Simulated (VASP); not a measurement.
# Be12N in VASP: further runs, part 3 of 3

VASP 6.6.1. Earlier steps stand in the parts before.

## Step 6: Single point, PBE+D3(BJ)

INCAR

```
SYSTEM = Be12N
PREC = Accurate
ENCUT = 520
EDIFF = 1E-6
ISMEAR = -1
SIGMA = 0.1
LREAL = Auto
LASPH = .TRUE.
NELM = 80
ALGO = Normal
ISIF = 2
LWAVE = .FALSE.
LCHARG = .FALSE.
GGA = PE
IVDW = 12
NBANDS = 48
```

KPOINTS

```
regular mesh
0
G
  4 3 1
  0 0 0
```

POSCAR

```
Be12N
1.0
    4.5800000000      0.0000000000      0.0000000000
    3.4350000000      5.9495950000      0.0000000000
    0.0000000000      0.0000000000     17.3826450000
Be N
24 2
Direct
   -0.1666666387      0.2222221849      0.0575286442
    0.3333333613      0.2222221849      0.0575286442
   -0.1666665966      0.5555554622      0.0575286442
    0.3333334034      0.5555554622      0.0575286442
   -0.1666665546      0.8888887395      0.0575286442
    0.3333334454      0.8888887395      0.0575286442
   -0.0014451981      0.0020762758      0.1628279816
    0.5005763958     -0.0045586296      0.1636662315
   -0.0029829203      0.3307778092      0.1594060628
    0.5013340024      0.3313960026      0.1602775067
    0.0027381073      0.6679558861      0.1583917177
    0.4980464920      0.6691447065      0.1598447187
   -0.1747087495      0.2377281143      0.2653382152
    0.3273104453      0.2288789405      0.2629993307
   -0.1576636960      0.5570476646      0.2545861691
    0.3410533300      0.5517891554      0.2569645183
   -0.1563575269      0.8844388568      0.2646722636
    0.3364200133      0.8725057756      0.2794841637
   -0.0435870062      0.0533590942      0.3793239176
    0.5036822348      0.0142184468      0.3669808594
   -0.0092840388      0.3562820663      0.3646668847
    0.4633578138      0.3464175293      0.3748499725
   -0.2855858878      0.6881500337      0.4231402643
    0.1448692231      0.7130066836      0.3718199388
    0.3453629855      0.8571879262      0.3947524097
    0.0924892828      0.5174908544      0.4156829412
```

Potentials or basis: VASP PAW PBE potentials, release 64 (Be, N).

On the command line:

```bash
cat potpaw_PBE.64/Be/POTCAR potpaw_PBE.64/N/POTCAR > POTCAR
mpirun -np 1 vasp_std > vasp.out
```

OUTCAR:

```text
SYSTEM = Be12N
   PREC = Accurate
   ENCUT = 520
   EDIFF = 1E-6
   ISMEAR = -1
   LREAL = Auto
   LASPH = .TRUE.
   NELM = 80
   ISIF = 2
   GGA = PE
   IVDW = 12
 IVDW          = 12

 ion  position               nearest neighbor table
   1  0.833  0.222  0.058-   9 2.19  10 2.22   7 2.25   4 2.29   3 2.29   2 2.29   2 2.29   5 2.29
                             6 2.29
   2  0.333  0.222  0.058-   9 2.22  10 2.22   8 2.29   3 2.29   4 2.29   1 2.29   1 2.29   6 2.29
                             5 2.29
   3  0.833  0.556  0.058-  11 2.21   9 2.22  12 2.22   2 2.29   5 2.29   6 2.29   1 2.29   4 2.29
                             4 2.29
   4  0.333  0.556  0.058-  11 2.19  12 2.22  10 2.23   1 2.29   6 2.29   5 2.29   2 2.29   3 2.29
                             3 2.29
   5  0.833  0.889  0.058-  11 2.19   7 2.26   8 2.27   3 2.29   4 2.29   6 2.29   6 2.29   1 2.29
                             2 2.29
   6  0.333  0.889  0.058-  12 2.21   8 2.26   7 2.26   4 2.29   3 2.29   5 2.29   5 2.29   2 2.29
                             1 2.29
   7  0.999  0.002  0.163-  17 2.21   1 2.25   9 2.26   6 2.26   5 2.26  13 2.27  10 2.27   8 2.28
                            11 2.29  12 2.29   8 2.30
   8  0.501  0.995  0.164-  14 2.22  17 2.22  12 2.25   6 2.26   5 2.27   7 2.28  11 2.28   2 2.29
                             7 2.30   9 2.31  10 2.31
   9  0.997  0.331  0.159-  15 2.13   1 2.19   2 2.22  13 2.22   3 2.22  14 2.23   7 2.26  10 2.27
[... 4 lines left out ...]
                             7 2.29  10 2.30  12 2.31   9 2.33
  12  0.498  0.669  0.160-  15 2.14  16 2.14   6 2.21   4 2.22   3 2.22   8 2.25  11 2.27   7 2.29
                             9 2.31  11 2.31  10 2.31
  13  0.825  0.238  0.265-  16 2.19  21 2.20   9 2.22  10 2.24  15 2.24  19 2.26   7 2.27  14 2.27
                            14 2.31  22 2.39  17 2.39
  14  0.327  0.229  0.263-  10 2.21  20 2.21   8 2.22  21 2.22   9 2.23  15 2.24  16 2.25  13 2.27
                            22 2.31  13 2.31  17 2.37
  15  0.842  0.557  0.255-  11 2.12   9 2.13  12 2.14  13 2.24  14 2.24  21 2.26  17 2.26  16 2.27
                            18 2.29  16 2.31
  16  0.341  0.552  0.257-  10 2.13  12 2.14  11 2.18  13 2.19  18 2.23  24 2.24  14 2.25  15 2.27
                            17 2.29  15 2.31
  17  0.844  0.884  0.265-   7 2.21   8 2.22  18 2.23  20 2.23  11 2.25  15 2.26  24 2.27  16 2.29
                            14 2.37  18 2.38  13 2.39
  18  0.336  0.873  0.279-  25 2.01  20 2.14  16 2.23  17 2.23  15 2.29  19 2.33  24 2.35  17 2.38

  19  0.956  0.053  0.379-  25 1.63  24 2.05  22 2.15  21 2.18  20 2.23  13 2.26  18 2.33
  20  0.504  0.014  0.367-  25 1.64  18 2.14  23 2.18  22 2.20  14 2.21  19 2.23  17 2.23  21 2.35

  21  0.991  0.356  0.365-  26 1.66  22 2.14  19 2.18  13 2.20  14 2.22  23 2.22  15 2.26  20 2.35

  22  0.463  0.346  0.375-  26 1.67  21 2.14  19 2.15  24 2.19  20 2.20  14 2.31  13 2.39
  23  0.714  0.688  0.423-  26 1.54  25 1.58  20 2.18  21 2.22  24 2.25
  24  0.145  0.713  0.372-  26 1.66  25 1.70  19 2.05  22 2.19  16 2.24  23 2.25  17 2.27  18 2.35

  25  0.345  0.857  0.395-  23 1.58  19 1.63  20 1.64  24 1.70  18 2.01
  26  0.092  0.517  0.416-  23 1.54  21 1.66  24 1.66  22 1.67

  LATTYP: Found a simple monoclinic cell.
 ALAT       =     4.5800000000
 B/A-ratio  =     3.7953373362
 C/A-ratio  =     1.3228757576
 COS(beta)  =    -0.1889822219

  Lattice vectors:

 A1 = (   4.5800000000,   0.0000000000,   0.0000000000)
 A2 = (   0.0000000000,   0.0000000000, -17.3826450000)
 A3 = (  -1.1450000000,   5.9495950000,   0.0000000000)

Analysis of symmetry for initial positions (statically):
=====================================================================
 Subroutine PRICEL returns:
 Original cell was already a primitive cell.

 Routine SETGRP: Setting up the symmetry group for a
 simple monoclinic supercell.

 Subroutine GETGRP returns: Found  1 space group operations
 (whereof  1 operations were pure point group operations)
[... 133 lines left out ...]
   ions per type =              24   2
   NGX,Y,Z   is equivalent  to a cutoff of  13.07, 13.07, 13.39 a.u.
   NGXF,Y,Z  is equivalent  to a cutoff of  26.13, 26.13, 26.78 a.u.
 SYSTEM =  Be12N
   PREC   = accura    normal or accurate (medium, high low for compatibility)
   ISTART =      0    job   : 0-new  1-cont  2-samecut
   ICHARG =      2    charge: 1-file 2-atom 10-const
   ISPIN  =      1    spin polarized calculation?
   LNONCOLLINEAR =      F non collinear calculations
   LSORBIT =      F    spin-orbit coupling
   LASPH  =      T    aspherical Exc in radial PAW
   ENCUT  =  520.0 eV  38.22 Ry    6.18 a.u.   8.52 12.77 32.32*2*pi/ulx,y,z
   NELM   =     80;   NELMIN=  2; NELMDL= -5     # of ELM steps
   EDIFF  = 0.1E-05   stopping-criterion for ELM
   LREAL  =      T    real-space projection
   EDIFFG = 0.1E-04   stopping-criterion for IOM
   NSW    =      0    number of steps for IOM
   IBRION =     -1    ionic relax: 0-MD 1-quasi-New 2-CG
   NFREE  =      0    steps in history (QN), initial steepest desc. (CG)
   ISIF   =      2    stress and relaxation
   ISYM   =      2    0-nonsym 1-usesym 2-fastsym
   POTIM  = 0.5000    time-step for ionic-motion
   TEBEG  =    0.0;   TEEND  =   0.0 temperature during run
   PSTRESS=    0.0 pullay stress
   NELECT =      58.0000    total number of electrons
   NUPDOWN=      -1.0000    fix difference up-down
   EMIN   =  10.00;   EMAX   =-10.00  energy-range for DOS
   EFERMI =   0.00;   METHOD = LEGACY
   ISMEAR =    -1;   SIGMA  =   0.10  broadening in eV -4-tet -1-fermi 0-gaus
   EFERMI_NEDOS =   21; number of points for ismear=-14 and -15
   IALGO  =     38    algorithm
   IMIX   =      4    mixing-type and parameters
     AMIX     =   0.40;   BMIX     =  1.00
     AMIX_MAG =   1.60;   BMIX_MAG =  1.00
  volume/ion in A,a.u.               =      18.22       122.94
  Fermi-wavevector in a.u.,A,eV,Ry     =   0.812945  1.536244  8.991816  0.660880
  Thomas-Fermi vector in A             =   1.922580
   LORBIT       =      0    0 simple, 1 ext, 2 COOP (PROOUT), +10 PAW based schemes
   GGA     = PE    functional components
   LHFCALC =     F    Hartree Fock is set to
   AEXX    =    0.0000 exact exchange contribution
   IVDW    =    12    specifies the selected vdW correction
   LEPSILON=     F    determine dielectric tensor
   LRPA    =     F    only Hartree local field effects (RPA)
 non-spin polarized calculation
  energy-cutoff  :      520.00
  volume of cell :      473.66
 maximum number of plane-waves:     12819
 NGX is ok and might be reduce to    36
   NGX = 17   NGY = 25   NGZ = 65

 number of electron      58.0000000 magnetization

 Free energy of the ion-electron system (eV)
  ---------------------------------------------------
  ext. energy  EPLUGINS =         0.00000000
  ---------------------------------------------------
  free energy    TOTEN  =      -103.93886035 eV

  energy without entropy =     -103.74918856  energy(sigma->0) =     -103.84402445

 E-fermi :   0.1152     XC(G=0):  -5.7219

 val. band max:        0.0265112327   @ k =   0.5000   0.3333   0.0000
 cond. band min:       0.1175564959   @ k =   0.2500   0.0000   0.0000
 fundamental gap:      0.0910452632
 Fermi energy:         0.1152181606

 k-point     1 :       0.0000    0.0000    0.0000
  band No.  band energies     occupation
      1     -15.9144      2.00000
      2     -15.1404      2.00000
      3      -9.8145      2.00000
      4      -8.1824      2.00000
      5      -6.9687      2.00000
      6      -6.8182      2.00000
[... 297 lines left out ...]
     40       3.9070      0.00000
     41       4.1960      0.00000
 [bands above 41 left out]

------------------------ aborting loop because EDIFF is reached ----------------------------------------

 Edisp (eV)   -6.29849

 E8    (eV) :    -2.2469

  FORCE on cell =-STRESS in cart. coord.  units (eV):
  Direction    XX          YY          ZZ          XY          YZ          ZX
  --------------------------------------------------------------------------------------
  -------------------------------------------------------------------------------------
  Total     -19.85022   -12.50574     0.09290     2.63074     0.00084    -0.06435
  in kB     -67.14400   -42.30106     0.31425     8.89858     0.00283    -0.21766
  external pressure =      -36.38 kB  Pullay stress =        0.00 kB

 VOLUME and BASIS-vectors are now :
 -----------------------------------------------------------------------------
  energy-cutoff  :      520.00
  volume of cell :      473.66
      direct lattice vectors                 reciprocal lattice vectors
     4.580000000  0.000000000  0.000000000     0.218340611 -0.126059001  0.000000000
     3.435000000  5.949595000  0.000000000     0.000000000  0.168078668  0.000000000
     0.000000000  0.000000000 17.382645000     0.000000000  0.000000000  0.057528644

 POSITION                                       TOTAL-FORCE (eV/Angst)
 -----------------------------------------------------------------------------------
      4.58000      1.32213      1.00000        -0.090785     -0.055772      0.029139
      2.29000      1.32213      1.00000         0.106151     -0.102587     -0.147419
      5.72500      3.30533      1.00000         0.087133      0.003237     -0.027900
      3.43500      3.30533      1.00000        -0.045505     -0.106601     -0.107001
      6.87000      5.28853      1.00000        -0.069992      0.147074     -0.098431
      4.58000      5.28853      1.00000         0.037773      0.110648      0.292682
[... 18 lines left out ...]
      4.52620      5.09992      6.86184         0.011293     -0.027329      0.019070
      2.20118      3.07886      7.22567        -0.011054      0.019128      0.018488
 -----------------------------------------------------------------------------------
    total drift:                               -0.000822     -0.001001     -0.002023

  FREE ENERGIE OF THE ION-ELECTRON SYSTEM (eV)
  ---------------------------------------------------
  free  energy   TOTEN  =      -110.2373536493 eV

  energy  without entropy=     -110.0476818603  energy(sigma->0) =     -110.14251775
```

Wall time 5.2 min (1 thread of Intel Xeon 6975P-C (Granite Rapids), shared host); peak memory 0.58 GiB.

Results:

```yaml
Free_energy: -110.2374 eV
Largest_force: 0.315 eV/Å
Band_gap_on_the_k_mesh: zero (bands 29 and 30 overlap by 0.59 eV)
Dispersion_energy_per_atom: -0.242 eV
```

Forces on the atoms (eV/Å):
```
Be  -0.091 -0.056  0.029
Be   0.106 -0.103 -0.147
Be   0.087  0.003 -0.028
Be  -0.046 -0.107 -0.107
Be  -0.070  0.147 -0.098
Be   0.038  0.111  0.293
Be   0.008  0.001  0.013
Be   0.002  0.003  0.009
Be   0.011  0.001 -0.004
Be   0.001  0.010  0.006
Be  -0.003  0.004  0.000
Be   0.001  0.000  0.002
Be  -0.013 -0.012  0.001
Be  -0.007 -0.010 -0.006
Be  -0.009 -0.003  0.019
Be  -0.027 -0.007 -0.001
Be   0.001  0.008  0.011
Be  -0.014 -0.002 -0.016
Be  -0.016  0.024 -0.010
Be   0.036  0.007  0.011
Be  -0.020 -0.007 -0.002
Be   0.022 -0.014 -0.004
Be   0.015 -0.007  0.011
Be  -0.011  0.015 -0.017
N    0.011 -0.027  0.019
N   -0.011  0.019  0.018
```

Caveat: the k points lie up to 0.38 Å⁻¹ apart, too coarse for converged energies and pressures of a metal; there is no dipole correction, which matters where the two faces differ.

## Step 7: Summary

| cell | gap on the mesh (eV) | largest force (eV/Å) |
| --- | --- | --- |
| as given, atomic positions A | none | 1.76 |
| as given, atomic positions B | none | 1.62 |
| as given, atomic positions C | none | 1.80 |
| as given, atomic positions D | none | 4.44 |
| as given, atomic positions E | none | 0.32 |

Alike in all rows: task single point; level PBE+D3(BJ); potentials or basis VASP PAW PBE potentials, release 64 (Be, N); no spin polarisation; k mesh 4 × 3 × 1; cutoff (eV) 520; smearing fermi-dirac 0.1 eV.

Caveats: all runs use coarse meshes; there is no dipole correction, which matters where the two faces differ; the standard files for N, O and F lose accuracy on very short bonds (at least some runs).

Absolute energies hang on the potentials; compare differences alone.

The gap in the log of VASP goes by the Fermi energy; the results here count the filled bands.